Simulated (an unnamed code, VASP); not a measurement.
# W2N: VASP beside the unnamed code, part 3 of 3

Wanted: the spread between two codes on one cell, functional and k mesh. The cell is taken from a series of runs on this material, whose earlier steps may have relaxed, scaled, displaced or heated it; both programs get it as it stands.

VASP 6.6.1 and the unnamed code.

So far: Starting point; VASP: zone-centre phonons, PBEsol.

## (3) the unnamed code: zone-centre phonons, PBEsol

Level of this step: the unnamed code beside VASP: Kohn-Sham DFT, plane waves, PBEsol (unnamed code).

The unnamed code runs on its PAW soft_1 files.

The same cell, functional, mesh and smearing now go to the unnamed code, which takes its cutoff from its data sets.

The input, input.yaml:

```yaml
crystal:
  lattice:
    - [2.7569194852, 0.0, 0.0]
    - [0.0, 4.7973065653, 0.0]
    - [0.0, 0.0, 29.7460442184]
  atoms:
    - { symbol: "N", position: [1.0, 0.0226748446, 0.3358412968] }
    - { symbol: "N", position: [0.5, 0.4773251554, 0.3365170126] }
    - { symbol: W, position: [0.0, 0.3302759675, 0.3864640348] }
    - { symbol: W, position: [0.5, 0.8336607026, 0.3815700913] }
    - { symbol: W, position: [0.5, 0.1697240325, 0.2858942746] }
    - { symbol: W, position: [1.0, 0.6663392974, 0.2907882181] }
  periodic: [true, true, false]
kpoints:
  mp_grid: { grid: [14, 8, 1] }
hamiltonian:
  xc: pbesol
  pseudopotentials: { kind: paw, paw: { folder: soft_1 }, xc_functional: pbe }
scf:
  occupations: { method: methfessel_paxton, width: 0.2 }
output:
  eigenvalues: true
phonons:
  method: dfpt
```

Run with:

```console
dft run input.yaml --threads 4 --pin off --max-ram 16384MiB --backend cpu --events-out ev --progress --plain --runs-dir out
```

Numbers of over 12 decimals in the logs are rounded to 6 here.

Output:

```text
Warning: crystal.symmetry: narrowed to the stabiliser of the run's FFT grids — unitary ops 4 → 2. A phonons.method: dfpt run fills in the rows of the dynamical matrix that it does not solve by its symmetry operations, which is exact only for operations that map its FFT grids onto themselves: filled in by any other, the frequencies could depend on the order in which like atoms are typed, or, by more than the grids' own error, on where the crystal sits among the grids' points. Excluded: 2 operations. The run can therefore solve more perturbations, solve them on more k-points, or both, and cost more. [rest of the remark cut]
Engine: dft, aarch64-unknown-linux-gnu
Pseudopotentials: kind: paw
Pseudopotential: N, paw, valence charge 5, recommended cutoff 420 eV (normal), soft_1/N.paw
Pseudopotential: W, paw, valence charge 14, recommended cutoff 420 eV (normal), soft_1/W.paw
Functional definition: PBEsol
  exchange = pbesol_x
  correlation = pbesol_c
Crystal: 6 atoms, lattice volume = 393.415 Å³
Basis set: ecut = 420 eV, 7703 PW (Γ), exchange–correlation on 40×72×400 points (8 copies of the dense FFT grid, shifted against one another)
Bands: 40, of which v1, the nominal top of the filled ones, is band 33 counted from 1 (32 counted from 0)
Symmetry: 4 space group operations
k-points: 40 of 112 (irreducible under 2 space group operations, time reversal used)
Non-local potential: N, projectors of the file, l = 0: 2, l = 1: 2, l = 2: 1
Non-local potential: W, projectors of the file, l = 0: 3, l = 1: 2, l = 2: 2, l = 3: 1
PAW form: soft (Blöchl's): semilocal exchange-correlation on the pseudo side does not see the compensation charge
PAW frozen core: N, regenerated for the run's functional, and the local potential with it (the file was generated under x = pbe(κ = 0.804, μ = 0.219515), c = pbe(β = 0.066725))
PAW frozen core: W, regenerated for the run's functional, and the local potential with it (the file was generated under x = pbe(κ = 0.804, μ = 0.219515), c = pbe(β = 0.066725))
PAW one-centre angular grid: N, 110 points (default); XC on 64 Gauss nodes
PAW one-centre angular grid: W, 590 points (default); XC on 64 Gauss nodes
Initial density: superposition of atomic densities (neutral atoms: chi_scale 0, normalization atom)
Initial wavefunctions: pseudopotential atomic-orbital guess
Functional: x = pbesol(κ = 0.804, μ = 0.123457), c = pbesol(β = 0.046)
SCF iter   1: F=—  HF=-41785.437201 eV  |F-HF|=—  |Δ(HF+E_count)|=         —  Δρ=5.21e-2  dr2=1.50e1  ethr=3.10e-3  ⟨swp⟩=11.9  Hψ=11511  notcnv=0
preconditioner: auto → LDOS  [metal: Δε(μ)=0.009 eV  Ē_g=8.043 eV  σ=0.200 eV  W_gap=0.04  n_scr=48 (ndim 8)  ℏωp=10.9 eV  f_vac=0.740  D(μ)=4.23/eV (n_scr^D=22)  β→1.0]
SCF iter   2: F=—  HF=-41782.468335 eV  |F-HF|=—  |Δ(HF+E_count)|=    2.97e0  S|Δr|=    0.00e0  Δρ=2.66e-2  dr2=2.10e0  ethr=3.10e-3  ⟨swp⟩=4.8  Hψ=4842  notcnv=0  defer=40
SCF iter   3: F=—  HF=-41781.862155 eV  |F-HF|=—  |Δ(HF+E_count)|=   6.06e-1  S|Δr|=    0.00e0  Δρ=4.37e-3  dr2=8.34e-2  ethr=3.10e-3  ⟨swp⟩=3.4  Hψ=3898  notcnv=0  defer=23
SCF iter   4: F=—  HF=-41781.865927 eV  |F-HF|=—  |Δ(HF+E_count)|=   3.77e-3  S|Δr|=    0.00e0  Δρ=1.75e-3  dr2=1.55e-2  ethr=1.26e-4  ⟨swp⟩=3.4  Hψ=3741  notcnv=0  defer=23
SCF iter   5: F=—  HF=-41781.861308 eV  |F-HF|=—  |Δ(HF+E_count)|=   4.62e-3  S|Δr|=    0.00e0  Δρ=5.64e-4  dr2=1.14e-3  ethr=2.35e-5  ⟨swp⟩=3.9  Hψ=3871  notcnv=0  defer=23
SCF iter   6: F=—  HF=-41781.861610 eV  |F-HF|=—  |Δ(HF+E_count)|=   3.01e-4  S|Δr|=    0.00e0  Δρ=2.48e-4  dr2=5.17e-4  ethr=1.73e-6  ⟨swp⟩=3.2  Hψ=3723  notcnv=0  defer=23
SCF iter   7: F=—  HF=-41781.861522 eV  |F-HF|=—  |Δ(HF+E_count)|=   8.80e-5  S|Δr|=    0.00e0  Δρ=9.71e-5  dr2=5.13e-5  ethr=7.84e-7  ⟨swp⟩=4.0  Hψ=4030  notcnv=0  defer=23
SCF iter   8: F=—  HF=-41781.861525 eV  |F-HF|=—  |Δ(HF+E_count)|=   3.76e-6  S|Δr|=    0.00e0  Δρ=2.88e-5  dr2=3.57e-6  ethr=7.77e-8  ⟨swp⟩=3.4  Hψ=3622  notcnv=0  defer=23
SCF iter   9: F=—  HF=-41781.861337 eV  |F-HF|=—  |Δ(HF+E_count)|=   1.89e-4  S|Δr|=    0.00e0  Δρ=1.09e-5  dr2=5.15e-7  ethr=5.40e-9  ⟨swp⟩=4.4  Hψ=4385  notcnv=0  defer=23
SCF iter  10: F=—  HF=-41781.861337 eV  |F-HF|=—  |Δ(HF+E_count)|=   4.14e-7  S|Δr|=    0.00e0  Δρ=3.16e-6  dr2=5.11e-8  ethr=7.80e-10  ⟨swp⟩=4.0  Hψ=3867  notcnv=0  defer=23
SCF iter  11: F=—  HF=-41781.861337 eV  |F-HF|=—  |Δ(HF+E_count)|=   7.84e-8  S|Δr|=    0.00e0  Δρ=9.82e-7  dr2=4.89e-9  ethr=7.75e-11  ⟨swp⟩=4.3  Hψ=4259  notcnv=0  defer=23
SCF iter  12: F=—  HF=-41781.861337 eV  |F-HF|=—  |Δ(HF+E_count)|=   1.46e-8  S|Δr|=    0.00e0  Δρ=2.25e-7  dr2=2.21e-10  ethr=7.40e-12  ⟨swp⟩=4.0  Hψ=4025  notcnv=0  defer=23
SCF iter  13: F=—  HF=-41781.861337 eV  |F-HF|=—  |Δ(HF+E_count)|=   3.96e-9  S|Δr|=    0.00e0  Δρ=9.49e-8  dr2=4.14e-11  ethr=1.00e-12  ⟨swp⟩=3.6  Hψ=3255  notcnv=0  defer=23
SCF iter  14: F=-41781.861337 eV  HF=-41781.861337 eV  |F-HF|=1.24e-10  |Δ(HF+E_count)|=  1.16e-10  S|Δr|=    0.00e0  Δρ=2.70e-8  dr2=3.13e-12  ethr=1.00e-12  ⟨swp⟩=20.8  Hψ=14546  notcnv=0
SCF 1 converged in 14 iterations: F = -41781.861337 eV  dr2 = 3.13e-12
  greatest PAW one-centre occupation: 0.999 electrons in one spin orbital (limit 2), on the W atom at site 4 (counted from 0), in its partial waves of l = 0
DFPT response loops at Γ: preconditioner auto → none (partly filled bands, converged f_vac=0.745); β = 0.50; Broyden in place of MSR1
SCF converged after 14 iterations
Stability not checked: this state was not tested for a lower state beside it, because cold or Methfessel-Paxton smearing, or corrected tetrahedra, fill the levels in a way that the test cannot read (fill_not_monotonic; see scf.lower_state_search)
Free energy (F): -41781.861337 eV
Harris-Foulkes:  -41781.861337 eV  (|F-HF|=1.24e-10)
Internal energy: -41781.867204 eV  (E = F + TS)
E sigma→0 (E₀):  -41781.862804 eV
Entropy (-TS):   0.005867 eV (0.978 meV/atom)
Fermi energy:    -5.458864 eV
Step filling:    the computed levels leave a gap of 0.0159 eV = 0.1 smearing widths at the electron count; against every level under it full and every level over it empty, smearing changes F+E_penalty+E_count by +1.186 meV and its σ→0 estimate by -0.281 meV
--- Per-component energies (eV) ---
  E_band       = -2074.210164
  E_kinetic    = 1944.738755
  E_local      = -176333.435913  (includes V_loc(G=0)·N_el)
  E_nonlocal   = -19.383988
  E_hartree    = 87050.417795
  E_xc         = -1177.230465
  E_vxc        = -1068.984536  (∫ρ·V_xc dr)
  E_paw        = -34051.421157  (= ΣΔE_a)
  E_vpaw       = -697.982488  (= ΣTr[D̂ρ^β])
  E_aug_tail   = 0.002248  (compensation charges beyond the density's cutoff)
  E_ewald      = 80803.501893
  E_core_change = 0.943629  (= ΣΔE_core)
  E_smearing   = 0.005867  (= −TS)
  E_closure    = -0.000000  (closes the sum)
  Σ components = -41781.861337   (vs F -41781.861337, Δ=0.00e0)
--- Band table (eV; the first three rows and the last of 40) ---
  k-point 0: bands = [... 29 lower, -6.5881, -6.5546, -6.4055, -6.1210, -5.4013, -4.9084, -4.5949, -4.1089, ... 3 higher]
  k-point 1: bands = [... 29 lower, -6.7577, -6.3494, -6.2553, -6.0847, -5.7232, -5.0131, -4.6708, -4.1407, ... 3 higher]
  k-point 2: bands = [... 29 lower, -6.5913, -6.4602, -6.3863, -5.9383, -5.8128, -5.1878, -4.7001, -4.2875, ... 3 higher]
  k-point 39: bands = [... 29 lower, -6.2176, -5.3648, -5.3648, -4.4987, -4.4987, -3.7440, -3.7440, -2.7938, ... 3 higher]
--- Phonons (Γ-DFPT): 18 representative perturbations + reference, on 40 of 112 k-points (Σ response iterations 94) ---
  ASR residual: 6.141e-5 → 0.000e0 eV/Å²; symmetrization residual: 9.787e-6 eV/Å²
  The last average, over the group as it would stand without the narrowing to the FFT grids, took up to 5.768e-6 eV/Å² of the zone centre's force constants
  ASR residual per site (eV/Å²): 5.53e-5 6.14e-5 3.52e-5 1.67e-5 3.50e-5 2.82e-5
  Γ frequencies (cm⁻¹): 0.00 0.00 0.00 83.62 93.86 95.25 136.45 142.34 154.39 160.78 193.64 205.01 340.98 361.24 400.39 521.98 594.80 617.12
  non-analytic LO–TO correction: not included (Born effective charges unavailable; polar crystals: no LO–TO splitting at Γ)
```

Run time: 8.2 min. Hardware: 4 threads of Arm Neoverse V1, shared host; peak memory 2.2 GiB.

Reading the cycles: dr2 is the Hartree energy of the density residual (eV), the measure of convergence; HF is the Harris–Foulkes estimate of the energy, which meets the free energy F at convergence.

## (4) Side by side

Known differences besides the potentials themselves: the unnamed code cuts the interaction across the vacuum, VASP repeats the sheet without a dipole correction; the data sets hold 66 valence electrons in the unnamed code (on its PAW soft_1 files) and 34 in VASP; the cutoff is 420 eV in the unnamed code and 600 eV in VASP; the unnamed code makes its cores anew for this functional, VASP keeps those of its PBE data sets. Total energies have different zeros and are not compared.

The two programs side by side:

```csv
quantity,unnamed code,VASP,difference
optical mode 1 (cm⁻¹),83.6,84.6,-1.10 %
optical mode 2 (cm⁻¹),93.9,96.2,-2.43 %
optical mode 3 (cm⁻¹),95.2,96.6,-1.36 %
optical mode 4 (cm⁻¹),136.4,133.7,+2.05 %
optical mode 5 (cm⁻¹),142.3,140.8,+1.07 %
optical mode 6 (cm⁻¹),154.4,157.5,-1.95 %
optical mode 7 (cm⁻¹),160.8,162.3,-0.93 %
optical mode 8 (cm⁻¹),193.6,189.5,+2.17 %
optical mode 9 (cm⁻¹),205.0,200.4,+2.29 %
optical mode 10 (cm⁻¹),341.0,356.7,-4.41 %
optical mode 11 (cm⁻¹),361.2,376.1,-3.96 %
optical mode 12 (cm⁻¹),400.4,414.3,-3.37 %
optical mode 13 (cm⁻¹),522.0,538.3,-3.04 %
optical mode 14 (cm⁻¹),594.8,609.5,-2.42 %
optical mode 15 (cm⁻¹),617.1,635.5,-2.89 %
```

Modes are paired by rising frequency, not by their patterns, so a pair may set unlike modes beside each other; they are those without the splitting of longitudinal modes. Where the cell holds vacuum, a pressure given here is an average over it and none of the material.

## (5) Summary of results

```
r.m.s. difference of the optical zone-centre modes, each program's sorted by frequency (zone-centre phonons, PBEsol) : 10 cm⁻¹
difference in optical mode 10 (zone-centre phonons, PBEsol)                                                          : -4.4 %
```

What this shows: The r.m.s. difference of the optical zone-centre modes, each program's sorted by frequency is 10 cm⁻¹ (zone-centre phonons, PBEsol). The data sets hold unlike numbers of valence electrons (66 in the unnamed code and 34 in VASP), so part of the differences may come from the potentials. Among the rows given in per cent, the largest difference of the zone-centre phonons, PBEsol pair is in optical mode 10, -4.4 %. How closely two codes agree says nothing of how well the functional describes the real material.

[Lines on the potential files, build, host, timing and source positions are cut from VASP's logs without a mark.]

[Logs are printed without paths, hosts, clocks, repeated set-up lines and the standing remarks that a program may print on its own settings, such as how far it seeks lower states.]

[Hosts, paths, dates, database ids (printed as entryN), source tags and the programs' standing remarks are cut or masked in the printed files.]

[VASP runs that did not converge can be left out without a line of their own.]
